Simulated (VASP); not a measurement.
OSZICAR of a VASP run on Pd (fcc):

File OSZICAR:
```
       N       E                     dE             d eps       ncg     rms          rms(c)
DAV:   1     0.397288359882E+02    0.39729E+02   -0.52906E+03  2618   0.104E+03
DAV:   2    -0.457104563812E+01   -0.44300E+02   -0.43229E+02  2770   0.191E+02
DAV:   3    -0.494853230789E+01   -0.37749E+00   -0.37588E+00  3035   0.211E+01
DAV:   4    -0.495059047038E+01   -0.20582E-02   -0.20579E-02  3015   0.146E+00
DAV:   5    -0.495061705059E+01   -0.26580E-04   -0.26580E-04  3090   0.147E-01    0.584E+00
DAV:   6    -0.474642140575E+01    0.20420E+00   -0.10747E+00  2655   0.952E+00    0.299E+00
DAV:   7    -0.474082005585E+01    0.56013E-02   -0.29225E-03  2833   0.578E-01    0.165E+00
DAV:   8    -0.473851554891E+01    0.23045E-02   -0.92543E-04  2700   0.266E-01    0.295E-02
DAV:   9    -0.473852214599E+01   -0.65971E-05   -0.74781E-06  3161   0.314E-02    0.111E-02
DAV:  10    -0.473852595670E+01   -0.38107E-05   -0.19938E-06  2889   0.179E-02    0.167E-03
DAV:  11    -0.473852582366E+01    0.13305E-06   -0.30108E-08  2245   0.148E-03    0.453E-04
DAV:  12    -0.473852577351E+01    0.50141E-07   -0.40265E-09  1364   0.797E-04
   1 F= -.47385258E+01 E0= -.47383009E+01  d E =-.674489E-03
```

Problem. Which electronic solver shows in the log?

Solution. It is blocked Davidson (ALGO = Normal, or the opening steps of other solvers). The INCAR had ALGO = Normal.

Problem. Can the final energy be trusted as converged?

Solution. The run converged. It stopped with EDIFF = 1E-7, NELM = 100 (revPBE GGA, plane waves, VASP's PBE PAW potentials (set 64)).

The compound is Pd in the fcc structure. This cell is one point of a volume scan, at 1.03 of the reference volume.
